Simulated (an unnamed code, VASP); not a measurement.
# TiTe2: VASP beside the unnamed code

One calculation is typed for both programs; each brings its own data sets and cutoff. How far apart do they land? The cell is taken from a series of runs on this material, whose earlier steps may have relaxed, scaled, displaced or heated it; both programs get it as it stands.

Main program and level: unnamed code; plane waves, with VASP 6.6.1 beside it; zone-centre phonons at PBE.

**1. Starting point**

The cell holds 3 atoms: 1 Ti and 2 Te. Its edges and angles: a = 3.748 Å, b = 3.748 Å, c = 31.000 Å, α = 90.0°, β = 90.0°, γ = 120.0°. Vacuum lies along c.

**2. The unnamed code: zone-centre phonons, PBE**

The unnamed code runs on its PAW soft_1 files.

Second derivatives magnify differences that forces hide, and they need a tight electronic threshold.

Contents of input.yaml:

```yaml
crystal:
  lattice:
    - [3.7478685862, 0.0, 0.0]
    - [-1.8739342931, 3.2457494057, 0.0]
    - [0.0, 0.0, 31.0]
  atoms:
    - { symbol: Ti, position: [0.3333333333, 0.6666666667, 0.3225806452] }
    - { symbol: Te, position: [0.6666666667, 0.3333333333, 0.3801980962] }
    - { symbol: Te, position: [0.6666666667, 0.3333333333, 0.2649631941] }
  periodic: [true, true, false]
kpoints:
  mp_grid: { grid: [12, 12, 1] }
hamiltonian:
  xc: pbe
  pseudopotentials: { kind: paw, paw: { folder: soft_1 } }
scf:
  occupations: { method: gaussian, width: 0.01 }
output:
  eigenvalues: true
phonons:
  method: dfpt
```

Launch:

```console
$ dft run input.yaml --threads 4 --pin off --max-ram 16384MiB --backend cpu --events-out ev --progress --plain --runs-dir out
```

Numbers of over 12 decimals in the logs are rounded to 6 here.

What it wrote:

```text
Warning: crystal.symmetry: narrowed to the stabiliser of the run's FFT grids — unitary ops 12 → 6. A phonons.method: dfpt run fills in the rows of the dynamical matrix that it does not solve by its symmetry operations, which is exact only for operations that map its FFT grids onto themselves: filled in by any other, the frequencies could depend on the order in which like atoms are typed, or, by more than the grids' own error, on where the crystal sits among the grids' points. Excluded: 6 operations. The run can therefore solve more perturbations, solve them on more k-points, or both, and cost more. [rest of the remark cut]
Engine: dft, aarch64-unknown-linux-gnu
Pseudopotentials: kind: paw
Pseudopotential: Ti, paw, valence charge 12, recommended cutoff 420 eV (normal), soft_1/Ti.paw
Pseudopotential: Te, paw, valence charge 16, recommended cutoff 420 eV (normal), soft_1/Te.paw
Functional definition: PBE
  parameter kappa = 0.804
  parameter beta = 0.066725
  exchange = pbe_x(kappa = kappa, mu = beta*pi^2/3)
  correlation = pbe_c(beta = beta)
Crystal: 3 atoms, lattice volume = 377.104 Å³
Basis set: ecut = 420 eV, 7399 PW (Γ), exchange–correlation on 54×54×432 points (8 copies of the dense FFT grid, shifted against one another)
Bands: 27, of which v1, the nominal top of the filled ones, is band 22 counted from 1 (21 counted from 0)
Symmetry: 12 space group operations
k-points: 43 of 144 (irreducible under 2 space group operations, time reversal used)
Non-local potential: Ti, projectors of the file, l = 0: 3, l = 1: 2, l = 2: 3, l = 3: 1
Non-local potential: Te, projectors of the file, l = 0: 2, l = 1: 2, l = 2: 2, l = 3: 1
PAW form: soft (Blöchl's): semilocal exchange-correlation on the pseudo side does not see the compensation charge
PAW one-centre angular grid: Ti, 590 points (default); XC on 64 Gauss nodes
PAW one-centre angular grid: Te, 590 points (default); XC on 64 Gauss nodes
Initial density: superposition of atomic densities (neutral atoms: chi_scale 0, normalization atom)
Initial wavefunctions: pseudopotential atomic-orbital guess
Functional: x = pbe(κ = 0.804, μ = 0.219515), c = pbe(β = 0.066725)
iter 1 solved again at ethr=2.92e-3 eV; its pass at ethr=3.10e-3 eV (dr2=1.29e0 eV) is discarded
SCF iter   1: F=—  HF=-16461.799572 eV  |F-HF|=—  |Δ(HF+E_count)|=         —  Δρ=1.46e-2  dr2=1.28e0  ethr=2.92e-3  ⟨swp⟩=1.4  Hψ=10186  notcnv=0
preconditioner: auto → Resta (q_TF=auto, 1.907 Å⁻¹)  ε∞=2.6  [insulator: Δε(μ)=0.155 eV  Ē_g=6.142 eV  σ=0.010 eV  W_gap=1.00  n_scr=18 (ndim 8)  ℏωp=7.6 eV  f_vac=0.744  D(μ)=0.00/eV (n_scr^D=0)  ε∞_Penn≈2.6  vacuum switching on, ρ_ref=2.7e-3 e/Å³]
SCF iter   2: F=—  HF=-16461.567212 eV  |F-HF|=—  |Δ(HF+E_count)|=   2.32e-1  Δρ=8.29e-3  dr2=2.74e-1  ethr=2.92e-3  ⟨swp⟩=3.1  Hψ=2106  notcnv=0
SCF iter   3: F=—  HF=-16461.641728 eV  |F-HF|=—  |Δ(HF+E_count)|=   7.45e-2  Δρ=1.17e-2  dr2=1.13e0  ethr=6.24e-4  ⟨swp⟩=3.9  Hψ=2533  notcnv=0  defer=16  recentre
SCF iter   4: F=—  HF=-16461.551205 eV  |F-HF|=—  |Δ(HF+E_count)|=   9.05e-2  Δρ=3.39e-3  dr2=8.84e-2  ethr=6.24e-4  ⟨swp⟩=3.8  Hψ=2103  notcnv=0  defer=43
SCF iter   5: F=—  HF=-16461.545661 eV  |F-HF|=—  |Δ(HF+E_count)|=   5.54e-3  Δρ=4.42e-4  dr2=1.16e-3  ethr=2.01e-4  ⟨swp⟩=2.8  Hψ=1729  notcnv=0  defer=43
SCF iter   6: F=—  HF=-16461.545799 eV  |F-HF|=—  |Δ(HF+E_count)|=   1.38e-4  Δρ=1.89e-4  dr2=4.46e-4  ethr=2.64e-6  ⟨swp⟩=4.1  Hψ=2922  notcnv=0  defer=43
SCF iter   7: F=—  HF=-16461.545777 eV  |F-HF|=—  |Δ(HF+E_count)|=   2.22e-5  Δρ=5.96e-5  dr2=3.05e-5  ethr=1.01e-6  ⟨swp⟩=2.3  Hψ=1419  notcnv=0  defer=43
SCF iter   8: F=—  HF=-16461.545769 eV  |F-HF|=—  |Δ(HF+E_count)|=   7.61e-6  Δρ=1.99e-5  dr2=6.05e-6  ethr=6.93e-8  ⟨swp⟩=3.4  Hψ=2297  notcnv=0  defer=43
SCF iter   9: F=—  HF=-16461.545771 eV  |F-HF|=—  |Δ(HF+E_count)|=   2.46e-6  Δρ=2.74e-6  dr2=6.24e-8  ethr=1.38e-8  ⟨swp⟩=2.9  Hψ=1526  notcnv=0  defer=43
SCF iter  10: F=—  HF=-16461.545828 eV  |F-HF|=—  |Δ(HF+E_count)|=   5.67e-5  Δρ=5.97e-7  dr2=4.77e-9  ethr=1.42e-10  ⟨swp⟩=3.8  Hψ=2707  notcnv=0  defer=43
SCF iter  11: F=—  HF=-16461.545828 eV  |F-HF|=—  |Δ(HF+E_count)|=  3.49e-10  Δρ=4.67e-7  dr2=1.23e-9  ethr=1.09e-11  ⟨swp⟩=3.6  Hψ=2476  notcnv=0  defer=43
SCF iter  12: F=—  HF=-16461.545828 eV  |F-HF|=—  |Δ(HF+E_count)|=  1.20e-10  Δρ=6.90e-8  dr2=2.07e-11  ethr=2.80e-12  ⟨swp⟩=2.9  Hψ=1639  notcnv=0  defer=43
SCF iter  13: F=-16461.545828 eV  HF=-16461.545828 eV  |F-HF|=9.82e-11  |Δ(HF+E_count)|=  1.09e-11  Δρ=3.28e-8  dr2=6.15e-12  ethr=1.00e-12  ⟨swp⟩=19.0  Hψ=8329  notcnv=0
SCF 1 converged in 13 iterations: F = -16461.545828 eV  dr2 = 6.15e-12
  greatest PAW one-centre occupation: 0.999 electrons in one spin orbital (limit 2), on the Ti atom at site 0 (counted from 0), in its partial waves of l = 0
DFPT response loops at Γ: preconditioner auto → none (the input reference at scf.mixing.eps_inf says where Resta's filter doesn't serve); β = 0.50; Broyden in place of MSR1
SCF converged after 13 iterations
Free energy (F): -16461.545828 eV
Harris-Foulkes:  -16461.545828 eV  (|F-HF|=9.82e-11)
Internal energy: -16461.545828 eV  (E = F + TS)
E sigma→0 (E₀):  -16461.545828 eV
Fermi energy:    -5.220747 eV
--- Per-component energies (eV) ---
  E_band       = -1331.117731
  E_kinetic    = 623.631895
  E_local      = -89154.618919  (includes V_loc(G=0)·N_el)
  E_nonlocal   = 193.558496
  E_hartree    = 44161.002083
  E_xc         = -360.120901
  E_vxc        = -348.017581  (∫ρ·V_xc dr)
  E_paw        = -10385.842194  (= ΣΔE_a)
  E_vpaw       = -967.675575  (= ΣTr[D̂ρ^β])
  E_aug_tail   = 0.000107  (compensation charges beyond the density's cutoff)
  E_ewald      = 38460.843604
  E_smearing   = -0.000000  (= −TS)
  E_closure    = 0.000000  (closes the sum)
  Σ components = -16461.545828   (vs F -16461.545828, Δ=0.00e0)
--- Band table (eV; the first three rows and the last of 43) ---
  k-point 0: bands = [... 18 lower, -6.0419, -6.0419, -5.3114, -5.3114, -4.4280, -2.5085, -2.5085, -2.3714, ... 1 higher]
  k-point 1: bands = [... 18 lower, -6.2928, -6.0115, -5.4231, -5.4116, -4.4597, -2.7871, -2.7085, -2.5154, ... 1 higher]
  k-point 2: bands = [... 18 lower, -6.5200, -5.9296, -5.7232, -5.6958, -4.5956, -3.1626, -3.0944, -2.8498, ... 1 higher]
  k-point 42: bands = [... 18 lower, -7.8563, -7.3655, -7.2186, -5.9122, -4.7083, -3.5321, -3.3857, -2.9581, ... 1 higher]
--- Phonons (Γ-DFPT): 6 representative perturbations + reference, on 43 of 144 k-points (Σ response iterations 25) ---
  ASR residual: 1.472e-4 → 0.000e0 eV/Å²; symmetrization residual: 5.803e-5 eV/Å²
  The last average, over the group as it would stand without the narrowing to the FFT grids, took up to 2.446e-6 eV/Å² of the zone centre's force constants
  ASR residual per site (eV/Å²): 1.47e-4 3.34e-5 3.52e-5
  Γ frequencies (cm⁻¹): 0.00 0.00 0.00 57.06 57.06 147.22 187.13 187.13 255.77
  non-analytic LO–TO correction: not included (Born effective charges unavailable; polar crystals: no LO–TO splitting at Γ)
```

The job ended after 93 s (4 threads of Arm Neoverse V1, shared host; peak memory 1.8 GiB).

(Part 1 of 2 ends here.)

[Lines on the potential files, build, host, timing and source positions are cut from VASP's logs without a mark.]

[Logs are printed without paths, hosts, clocks, repeated set-up lines and the standing remarks that a program may print on its own settings, such as how far it seeks lower states.]

[Hosts, paths, dates, database ids (printed as entryN), source tags and the programs' standing remarks are cut or masked in the printed files.]
